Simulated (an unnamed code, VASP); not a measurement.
# Cross-check of SnSe2 between VASP and the unnamed code

Aim: how closely do two programs agree when they are given the same cell, functional and k mesh? The cell is taken from a series of runs on this material, whose earlier steps may have relaxed, scaled, displaced or heated it; both programs get it as it stands.

Method: plane waves, with VASP 6.6.1 beside it; PBE, in the unnamed code.

## (1) The structure

The cell holds 3 atoms: 1 Sn and 2 Se. Cell: a = 3.794 Å, b = 3.823 Å, c = 30.460 Å, α = 90.0°, β = 90.0°, γ = 119.8°. Vacuum lies along c.

## (2) VASP: zone-centre phonons, PBE, pair 1

Second derivatives magnify differences that forces hide, and they need a tight electronic threshold.

Lines of VASP's logs that name or quote its potential files are left out.

Input file INCAR:

```
SYSTEM = SnSe2
PREC = Accurate
ENCUT = 500
EDIFF = 1E-08
NELM = 120
ISMEAR = 0
SIGMA = 0.1
LREAL = .FALSE.
ALGO = Normal
GGA = PE
NBANDS = 19
LORBIT = 11
LWAVE = .FALSE.
LCHARG = .FALSE.
ISIF = 2
IBRION = 8
LASPH = .TRUE.
GGA_COMPAT = .FALSE.
NELMDL = -8
KPAR = 2
```

Input file POSCAR:

```
SnSe2
1.0
    3.7941948910      0.0000000000      0.0000000000
   -1.8970974455      3.3187278542      0.0000000000
    0.0000000000      0.0000000000     30.4600000000
Sn Se
1 2
Direct
    0.3336109447      0.6672218895      0.3282994091
    0.6665278609      0.3330557219      0.3848818826
    0.6665278609      0.3330557219      0.2717169356
```

Input file KPOINTS:

```
Automatic mesh
0
Gamma
12 12 1
0 0 0
```

The projector-augmented-wave data sets are Sn_d and Se (PBE family, release 64).

Command:

```bash
$ mpirun -np 2 vasp_std
```

Numbers of over 12 decimals in the logs are rounded to 6 here.

Output:

```text
[banner, memory and clock lines left out]
running    2 mpi-ranks, on    1 nodes
 distrk:  each k-point on    1 cores,    2 groups
 distr:  one band on    1 cores,    1 groups

 POSCAR found type information on POSCAR SnSe
 POSCAR found :  2 types and       3 ions
 LDA part: xc-table for (Slater+PW92), standard interpolation
 POSCAR, INCAR and KPOINTS ok, starting setup
 FFT: planning ... GRIDC
 FFT: planning ... GRID_SOFT
 FFT: planning ... GRID
 WAVECAR not read
 entering main loop
       N       E                     dE             d eps       ncg     rms          rms(c)
DAV:   1     0.174566046944E+03    0.17457E+03   -0.10214E+04  1970   0.989E+02
DAV:   2     0.953327597490E+01   -0.16503E+03   -0.16140E+03  2253   0.214E+02
DAV:   3    -0.108821813223E+02   -0.20415E+02   -0.20280E+02  2051   0.863E+01
DAV:   4    -0.114352122215E+02   -0.55303E+00   -0.55210E+00  2163   0.175E+01
DAV:   5    -0.114472464221E+02   -0.12034E-01   -0.12033E-01  2381   0.273E+00
DAV:   6    -0.114474735337E+02   -0.22711E-03   -0.22711E-03  2149   0.305E-01
DAV:   7    -0.114474857575E+02   -0.12224E-04   -0.12224E-04  2482   0.563E-02
DAV:   8    -0.114474858613E+02   -0.10385E-06   -0.10350E-06  2209   0.548E-03    0.450E+00
DAV:   9    -0.110970120536E+02    0.35047E+00   -0.84391E-01  2319   0.846E+00    0.289E+00
DAV:  10    -0.110766220018E+02    0.20390E-01   -0.23425E-01  1870   0.278E+00    0.630E-01
DAV:  11    -0.110742518791E+02    0.23701E-02   -0.23222E-02  2003   0.138E+00    0.302E-01
DAV:  12    -0.110746586718E+02   -0.40679E-03   -0.23925E-03  1723   0.334E-01    0.774E-02
DAV:  13    -0.110746910318E+02   -0.32360E-04   -0.15518E-04  2344   0.972E-02    0.384E-02
DAV:  14    -0.110747495776E+02   -0.58546E-04   -0.71988E-05  1655   0.482E-02    0.105E-02
[...]
DAV:  21    -0.110748045285E+02   -0.69473E-06   -0.83380E-09  1847   0.655E-04    0.314E-04
DAV:  22    -0.110748054188E+02   -0.89030E-06   -0.83241E-09  1670   0.512E-04    0.317E-04
DAV:  23    -0.110748059883E+02   -0.56949E-06   -0.50346E-09  1702   0.403E-04    0.210E-04
DAV:  24    -0.110748062171E+02   -0.22887E-06   -0.18334E-09  1710   0.169E-04    0.131E-04
DAV:  25    -0.110748063441E+02   -0.12695E-06    0.12214E-09  1573   0.858E-05    0.368E-05
DAV:  26    -0.110748064081E+02   -0.63999E-07    0.14599E-09  1622   0.586E-05    0.338E-05
DAV:  27    -0.110748064434E+02   -0.35322E-07    0.15080E-09  1477   0.450E-05    0.314E-05
DAV:  28    -0.110748064515E+02   -0.80763E-08    0.17824E-09  1442   0.255E-05
   1 F= -.11074806E+02 E0= -.11073206E+02  d E =-.320068E-02
 Linear response reoptimize wavefunctions to high precision
DAV:   1    -0.110748064534E+02   -0.18886E-08    0.18336E-09  1582   0.156E-05
DAV:   2    -0.110748064534E+02   -0.49113E-10    0.18363E-09  1129   0.706E-06
DAV:   3    -0.110748064534E+02   -0.30923E-10    0.18349E-09  1033   0.416E-06
 Linear response DOF=           6
 Linear response progress:
  Degree of freedom:   1/  6
       N       E                     dE             d eps       ncg     rms          rms(c)
RMM:   1    -0.208063743217E+00   -0.20806E+00    0.74846E-01  3308   0.135E+01
RMM:   2    -0.213187348495E+00   -0.51236E-02   -0.14761E-02  4968   0.927E-01    0.705E-02
RMM:   3    -0.213057023016E+00    0.13033E-03   -0.13899E-03  5289   0.248E-01    0.366E-02
RMM:   4    -0.212782312250E+00    0.27471E-03   -0.12595E-04  5522   0.848E-02    0.192E-02
RMM:   5    -0.212625923500E+00    0.15639E-03   -0.23452E-05  5321   0.345E-02    0.457E-03
RMM:   6    -0.212615432912E+00    0.10491E-04   -0.31227E-06  5871   0.138E-02    0.219E-03
RMM:   7    -0.212623884911E+00   -0.84520E-05   -0.39366E-07  5846   0.565E-03    0.336E-04
RMM:   8    -0.212623567883E+00    0.31703E-06    0.12996E-07  6099   0.231E-03    0.186E-04
RMM:   9    -0.212624938169E+00   -0.13703E-05    0.38993E-07  5857   0.103E-03    0.199E-05
RMM:  10    -0.212625158735E+00   -0.22057E-06    0.18405E-07  6209   0.448E-04    0.132E-05
RMM:  11    -0.212625200497E+00   -0.41763E-07    0.18503E-07  6165   0.209E-04    0.862E-06
RMM:  12    -0.212625217961E+00   -0.17463E-07    0.10305E-07  6189   0.103E-04    0.244E-06
RMM:  13    -0.212625215635E+00    0.23255E-08    0.69123E-08  6169   0.515E-05    0.173E-06
 first order change of Fermi-energy   0.42720E-04
 force on displaced ion       1 direction 1 :  -4.191  -0.001   0.000
 Linear response progress:
  Degree of freedom:   2/  6
       N       E                     dE             d eps       ncg     rms          rms(c)
RMM:   1    -0.208171302733E+00   -0.20817E+00    0.74259E-01  1919   0.134E+01
RMM:   2    -0.213336769307E+00   -0.51655E-02   -0.14641E-02  2893   0.924E-01    0.709E-02
RMM:   3    -0.213211567898E+00    0.12520E-03   -0.13758E-03  3108   0.244E-01    0.364E-02
RMM:   4    -0.212935926935E+00    0.27564E-03   -0.12119E-04  3179   0.804E-02    0.194E-02
RMM:   5    -0.212774571013E+00    0.16136E-03   -0.22682E-05  3105   0.338E-02    0.460E-03
RMM:   6    -0.212764898968E+00    0.96720E-05   -0.29188E-06  3491   0.131E-02    0.222E-03
RMM:   7    -0.212774226136E+00   -0.93272E-05   -0.55708E-07  3361   0.534E-03    0.474E-04
RMM:   8    -0.212773039886E+00    0.11862E-05   -0.11271E-07  3466   0.222E-03    0.235E-04
RMM:   9    -0.212774497045E+00   -0.14572E-05   -0.36980E-08  3390   0.102E-03    0.306E-05
[...]
Linear response progress:
  Degree of freedom:   3/  6
       N       E                     dE             d eps       ncg     rms          rms(c)
RMM:   1    -0.237463876299E+00   -0.23746E+00    0.79277E-01  1918   0.133E+01
RMM:   2    -0.241243482892E+00   -0.37796E-02   -0.16479E-02  2903   0.951E-01    0.110E-01
RMM:   3    -0.240326160188E+00    0.91732E-03   -0.20099E-03  3194   0.295E-01    0.794E-02
RMM:   4    -0.239792803028E+00    0.53336E-03   -0.26821E-04  3188   0.112E-01    0.425E-02
RMM:   5    -0.239231772600E+00    0.56103E-03   -0.11323E-04  3136   0.781E-02    0.132E-02
RMM:   6    -0.239168569601E+00    0.63203E-04   -0.14684E-05  3402   0.299E-02    0.707E-03
RMM:   7    -0.239229823731E+00   -0.61254E-04   -0.43736E-06  3215   0.120E-02    0.200E-03
RMM:   8    -0.239226692021E+00    0.31317E-05   -0.23203E-07  3287   0.467E-03    0.103E-03
RMM:   9    -0.239235199808E+00   -0.85078E-05   -0.20098E-07  3258   0.214E-03    0.250E-04
RMM:  10    -0.239236403826E+00   -0.12040E-05   -0.16808E-07  3356   0.100E-03    0.164E-04
RMM:  11    -0.239237729221E+00   -0.13254E-05   -0.13629E-07  3223   0.737E-04    0.126E-04
RMM:  12    -0.239237283121E+00    0.44610E-06    0.12634E-08  3284   0.366E-04    0.106E-04
RMM:  13    -0.239236276243E+00    0.10069E-05   -0.14677E-07  3295   0.310E-04    0.232E-05
RMM:  14    -0.239236406932E+00   -0.13069E-06   -0.25396E-08  3471   0.912E-05    0.162E-05
RMM:  15    -0.239236409353E+00   -0.24212E-08    0.88067E-09  3232   0.530E-05    0.469E-06
 first order change of Fermi-energy  -0.21063E-04
 force on displaced ion       1 direction 3 :   0.000   0.009 -12.952
 Linear response progress:
  Degree of freedom:   4/  6
       N       E                     dE             d eps       ncg     rms          rms(c)
RMM:   1    -0.782699860711E-01   -0.78270E-01    0.59232E-02  6446   0.134E+00
RMM:   2    -0.781528447123E-01    0.11714E-03   -0.23891E-03  4756   0.271E-01    0.952E-02
RMM:   3    -0.783928478924E-01   -0.24000E-03   -0.18822E-04  5304   0.809E-02    0.497E-02
RMM:   4    -0.787621597494E-01   -0.36931E-03   -0.73535E-05  5405   0.490E-02    0.757E-03
RMM:   5    -0.787865103847E-01   -0.24351E-04   -0.62630E-06  5728   0.162E-02    0.317E-03
RMM:   6    -0.787847854678E-01    0.17249E-05   -0.47674E-07  5833   0.378E-03    0.146E-03
RMM:   7    -0.787911196272E-01   -0.63342E-05   -0.15564E-07  5626   0.139E-03    0.363E-04
RMM:   8    -0.787934445213E-01   -0.23249E-05   -0.15044E-07  5905   0.496E-04    0.100E-04
RMM:   9    -0.787934079249E-01    0.36596E-07    0.16723E-07  6008   0.168E-04    0.289E-05
RMM:  10    -0.787933131542E-01    0.94771E-07    0.26763E-08  6029   0.634E-05    0.117E-05
RMM:  11    -0.787934025602E-01   -0.89406E-07   -0.25504E-08  6099   0.235E-05    0.450E-06
RMM:  12    -0.787934233666E-01   -0.20806E-07    0.17733E-08  5852   0.107E-05    0.192E-06
RMM:  13    -0.787934239549E-01   -0.58829E-09    0.10044E-08  5274   0.377E-06    0.693E-07
 first order change of Fermi-energy   0.16907E-04
 force on displaced ion       2 direction 1 :   0.042  -0.002   0.001
 Linear response progress:
  Degree of freedom:   5/  6
       N       E                     dE             d eps       ncg     rms          rms(c)
RMM:   1    -0.784147556647E-01   -0.78415E-01    0.60088E-02  3708   0.134E+00
RMM:   2    -0.783435639096E-01    0.71192E-04   -0.24841E-03  2778   0.274E-01    0.959E-02
RMM:   3    -0.785861322189E-01   -0.24257E-03   -0.19776E-04  3096   0.811E-02    0.499E-02
RMM:   4    -0.789556280072E-01   -0.36950E-03   -0.75365E-05  3136   0.492E-02    0.775E-03
RMM:   5    -0.789767325448E-01   -0.21105E-04   -0.63470E-06  3361   0.160E-02    0.389E-03
RMM:   6    -0.789784932611E-01   -0.17607E-05   -0.62765E-07  3253   0.470E-03    0.154E-03
RMM:   7    -0.789810026797E-01   -0.25094E-05   -0.58257E-08  3381   0.145E-03    0.732E-04
RMM:   8    -0.789868002205E-01   -0.57975E-05   -0.22445E-08  3223   0.796E-04    0.174E-04
RMM:   9    -0.789874284143E-01   -0.62819E-06   -0.97272E-09  3346   0.261E-04    0.435E-05
RMM:  10    -0.789870996416E-01    0.32877E-06    0.63211E-08  3406   0.103E-04    0.974E-06
RMM:  11    -0.789872149218E-01   -0.11528E-06   -0.14572E-07  3668   0.347E-05    0.770E-06
RMM:  12    -0.789872366092E-01   -0.21687E-07    0.77902E-08  3462   0.149E-05    0.238E-06
RMM:  13    -0.789872439143E-01   -0.73051E-08   -0.26837E-09  3555   0.609E-06    0.928E-07
 first order change of Fermi-energy  -0.24299E-01
 force on displaced ion       2 direction 2 :  -0.000   0.110   0.026
 Linear response progress:
  Degree of freedom:   6/  6
       N       E                     dE             d eps       ncg     rms          rms(c)
RMM:   1    -0.116539013777E+00   -0.11654E+00    0.57962E-02  3592   0.143E+00
RMM:   2    -0.114099184336E+00    0.24398E-02   -0.32276E-03  2958   0.275E-01    0.947E-02
RMM:   3    -0.113903083208E+00    0.19610E-03   -0.31851E-04  3169   0.936E-02    0.474E-02
RMM:   4    -0.113843318436E+00    0.59765E-04   -0.77427E-05  3179   0.428E-02    0.281E-02
RMM:   5    -0.113842506558E+00    0.81188E-06   -0.28600E-05  3161   0.285E-02    0.843E-03
RMM:   6    -0.113849556762E+00   -0.70502E-05   -0.24039E-06  3360   0.961E-03    0.385E-03
RMM:   7    -0.113854184720E+00   -0.46280E-05   -0.61589E-07  3127   0.434E-03    0.577E-04
RMM:   8    -0.113854962356E+00   -0.77764E-06   -0.64309E-08  3165   0.154E-03    0.356E-04
RMM:   9    -0.113858384330E+00   -0.34220E-05   -0.14855E-07  3034   0.130E-03    0.220E-04
RMM:  10    -0.113859339112E+00   -0.95478E-06    0.28872E-10  3333   0.521E-04    0.124E-04
RMM:  11    -0.113861169311E+00   -0.18302E-05    0.43807E-09  3236   0.515E-04    0.766E-05
RMM:  12    -0.113861475058E+00   -0.30575E-06   -0.31200E-08  3231   0.222E-04    0.350E-05
RMM:  13    -0.113861630558E+00   -0.15550E-06    0.16596E-08  3355   0.190E-04    0.220E-05
RMM:  14    -0.113861621225E+00    0.93333E-08    0.30931E-07  3147   0.122E-04    0.104E-05
RMM:  15    -0.113861652651E+00   -0.31426E-07   -0.76606E-08  3415   0.602E-05    0.628E-06
RMM:  16    -0.113861679435E+00   -0.26784E-07    0.20992E-08  3236   0.390E-05    0.347E-06
RMM:  17    -0.113861695068E+00   -0.15633E-07    0.23249E-11  3374   0.288E-05    0.230E-06
RMM:  18    -0.113861694557E+00    0.51088E-09    0.92481E-09  3243   0.107E-05    0.124E-06
 first order change of Fermi-energy   0.25674E+00
 force on displaced ion       2 direction 3 :  -0.000   0.020  -9.036
 Linear response finished
```

Parts of OUTCAR (step 2):

```text
ion  position               nearest neighbor table
   1  0.334  0.667  0.328-   2 2.79   3 2.79   2 2.79   3 2.79   2 2.80   3 2.80
   2  0.667  0.333  0.385-   1 2.79   1 2.79   1 2.80
   3  0.667  0.333  0.272-   1 2.79   1 2.79   1 2.80

  LATTYP: Found a base centered orthorhombic cell.
 ALAT       =     3.7941948910
 B/A-ratio  =     1.7493713157
 C/A-ratio  =     8.0280536122

 Subroutine GETGRP returns: Found  4 space group operations
 (whereof  2 operations were pure point group operations)

The static configuration has the point symmetry C_1h.
 The point group associated with its full space group is C_2v.

 Found     43 irreducible k-points:

   k-points           NKPTS =     43   k-points in BZ     NKDIM =     43   number of bands    NBANDS=     19

   dimension x,y,z NGX =    28 NGY =   28 NGZ =  224
   dimension x,y,z NGXF=    56 NGYF=   56 NGZF=  448

   ENCUT  =  500.0 eV  36.75 Ry    6.06 a.u.   6.92  6.97 55.54*2*pi/ulx,y,z

   NELECT =      26.0000    total number of electrons

 k-points in reciprocal lattice and weights: Automatic mesh
   0.00000000  0.00000000  0.00000000       0.007
   0.08333333  0.00000000  0.00000000       0.028
   0.16666667  0.00000000  0.00000000       0.028
   0.25000000  0.00000000  0.00000000       0.028
   0.33333333  0.00000000  0.00000000       0.028
   0.41666667  0.00000000  0.00000000       0.028
   0.50000000  0.00000000  0.00000000       0.014
   0.00000000  0.08333333  0.00000000       0.014
   0.08333333  0.08333333  0.00000000       0.028
[...]
0.16666667  0.41666667  0.00000000       0.014
   0.00000000  0.50000000  0.00000000       0.007

 average (electrostatic) potential at core
       1-110.9662       2 -61.4303       3 -61.4303

  Total       -0.1361659     -0.5144653      0.0386144      0.0000000      0.0000000      0.0000000
  in kB       -0.5687977     -2.1490451      0.1613018      0.0000000      0.0000000      0.0000000
  external PRESSURE =      -0.8521803 kB  Pullay stress =       0.0000000 kB

  energy-cutoff  :      500.00
  volume of cell :      383.55
      direct lattice vectors                 reciprocal lattice vectors
     3.794194891  0.000000000  0.000000000     0.263560526  0.150660139  0.000000000
    -1.897097446  3.318727854  0.000000000     0.000000000  0.301320278  0.000000000
     0.000000000  0.000000000 30.460000000     0.000000000  0.000000000  0.032829941

 POSITION                                       TOTAL-FORCE (eV/Angst)
 -----------------------------------------------------------------------------------
     -0.00000      2.21433     10.00000         0.000000      0.000330      0.000000
      1.89710      1.10532     11.72350        -0.000000     -0.000165      0.014850
      1.89710      1.10532      8.27650        -0.000000     -0.000165     -0.014850
 -----------------------------------------------------------------------------------
    total drift:                                0.000000     -0.000543      0.000082

 Eigenvectors and eigenvalues of the dynamical matrix
 ----------------------------------------------------

   1 f  =    6.835649 THz    42.949648 2PiTHz  228.012703 cm-1    28.269959 meV
             X         Y         Z           dx          dy          dz
     -0.000000  2.214328 10.000000    -0.000000   -0.000000   -0.755421
      1.897097  1.105321 11.723502     0.000000   -0.000653    0.463324
      1.897097  1.105321  8.276498     0.000000    0.000653    0.463324

   2 f  =    5.989719 THz    37.634517 2PiTHz  199.795532 cm-1    24.771478 meV
             X         Y         Z           dx          dy          dz
     -0.000000  2.214328 10.000000    -0.000000    0.005472   -0.000000
      1.897097  1.105321 11.723502     0.000000   -0.003593    0.707087
      1.897097  1.105321  8.276498     0.000000   -0.003593   -0.707087

   3 f  =    3.888166 THz    24.430066 2PiTHz  129.695248 cm-1    16.080154 meV
             X         Y         Z           dx          dy          dz
     -0.000000  2.214328 10.000000     0.755449    0.000000   -0.000000
      1.897097  1.105321 11.723502    -0.463301   -0.000000    0.000000
      1.897097  1.105321  8.276498    -0.463301   -0.000000   -0.000000

   4 f  =    3.816358 THz    23.978884 2PiTHz  127.299996 cm-1    15.783181 meV
             X         Y         Z           dx          dy          dz
     -0.000000  2.214328 10.000000    -0.000000    0.753030    0.000000
      1.897097  1.105321 11.723502     0.000000   -0.465236   -0.005278
      1.897097  1.105321  8.276498     0.000000   -0.465236    0.005278

   5 f/i=    0.000657 THz     0.004130 2PiTHz    0.021923 cm-1     0.002718 meV
             X         Y         Z           dx          dy          dz
     -0.000000  2.214328 10.000000     0.655207    0.000000    0.000000
      1.897097  1.105321 11.723502     0.534183    0.000000    0.000000
      1.897097  1.105321  8.276498     0.534183    0.000000    0.000000

   6 f/i=    0.001293 THz     0.008121 2PiTHz    0.043114 cm-1     0.005345 meV
             X         Y         Z           dx          dy          dz
     -0.000000  2.214328 10.000000     0.000000    0.000000   -0.655239
      1.897097  1.105321 11.723502     0.000000   -0.000174   -0.534164
      1.897097  1.105321  8.276498     0.000000    0.000174   -0.534164

   7 f/i=    0.014661 THz     0.092116 2PiTHz    0.489028 cm-1     0.060632 meV
             X         Y         Z           dx          dy          dz
     -0.000000  2.214328 10.000000    -0.000000    0.657963    0.000000
      1.897097  1.105321 11.723502    -0.000000    0.532487    0.000159
      1.897097  1.105321  8.276498    -0.000000    0.532487   -0.000159

   8 f/i=    2.597912 THz    16.323163 2PiTHz   86.657017 cm-1    10.744096 meV
             X         Y         Z           dx          dy          dz
     -0.000000  2.214328 10.000000     0.000000    0.000000    0.000000
      1.897097  1.105321 11.723502     0.707107   -0.000000    0.000000
      1.897097  1.105321  8.276498    -0.707107    0.000000    0.000000

   9 f/i=    2.643562 THz    16.609990 2PiTHz   88.179737 cm-1    10.932889 meV
             X         Y         Z           dx          dy          dz
     -0.000000  2.214328 10.000000     0.000000    0.000000    0.000859
      1.897097  1.105321 11.723502    -0.000000   -0.707106   -0.000296
      1.897097  1.105321  8.276498     0.000000    0.707106   -0.000296

 ELASTIC MODULI CONTR FROM IONIC RELAXATION (kBar)
 Direction    XX          YY          ZZ          XY          YZ          ZX
 --------------------------------------------------------------------------------
 XX          -5.9218     -2.8330    -36.1706      0.0000      0.0000      0.0000
 YY          -2.8330     -3.7389    -29.9245      0.0000     -0.0000      0.0000
 ZZ         -36.1706    -29.9245   -287.7552      0.0000     -0.0000      0.0000
 XY           0.0000      0.0000      0.0000     -0.2463      0.0000      0.0000
 YZ           0.0000     -0.0000     -0.0000      0.0000     -0.0002     -0.0000
 ZX           0.0000      0.0000      0.0000      0.0000     -0.0000      0.0000
 --------------------------------------------------------------------------------
```

(Continued in part 2 of 2.)

[Lines on the potential files, build, host, timing and source positions are cut from VASP's logs without a mark.]

[Logs are printed without paths, hosts, clocks, repeated set-up lines and the standing remarks that a program may print on its own settings, such as how far it seeks lower states.]

[Hosts, paths, dates, database ids (printed as entryN), source tags and the programs' standing remarks are cut or masked in the printed files.]

[VASP runs that did not converge can be left out without a line of their own.]
